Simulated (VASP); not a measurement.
VASP runs on CaO (rock salt) share one base input (PBE GGA, plane waves, VASP's PBE PAW potentials (set 64)) and change the settings named in each case.

INCAR:
```
# general
SYSTEM = CaO
PREC   = Accurate
ENCUT  = 520   # plane-wave cut-off (eV)
LREAL  = .FALSE.
LASPH  = .TRUE.

# electronic loop
EDIFF  = 1E-6   # SCF stop (eV)
NELM   = 100   # most electronic steps
ALGO   = Normal   # blocked Davidson

# smearing
ISMEAR = 0   # Gaussian
SIGMA  = 0.05   # width (eV)

# functional
GGA    = PE   # PBE

# ions
ISIF   = 2   # forces and stress, cell fixed

# output
LWAVE  = .FALSE.
LCHARG = .FALSE.
```

### POSCAR
```
CaO
1
    0.0000000000     2.4531000000     2.4531000000
    2.4531000000     0.0000000000     2.4531000000
    2.4531000000     2.4531000000     0.0000000000
Ca O
1 1
Direct
  0.0000000000   0.0000000000   0.0000000000
  0.5000000000   0.5000000000   0.5000000000
```

**KPOINTS**
```
kpoints
0
Gamma
  8 8 8
```

POTCAR, in this order: Ca_sv O (PBE.64 set). Program: vasp_std.

```
change       P (GPa)  electronic steps
-----------  -------  ----------------
base run       -3.99                13
NBANDS = 9     -3.97                13
NBANDS = 10    -3.99                13
NBANDS = 16    -4.00                12
NBANDS = 24    -3.98                13
```

The compound is CaO in the rock salt structure. The cell was not relaxed at this level. All five runs give the same energy, -12.791587 eV, so the number of bands has no real effect here: the changes in the pressure's second decimal follow no trend and are scatter left by the SCF stop.
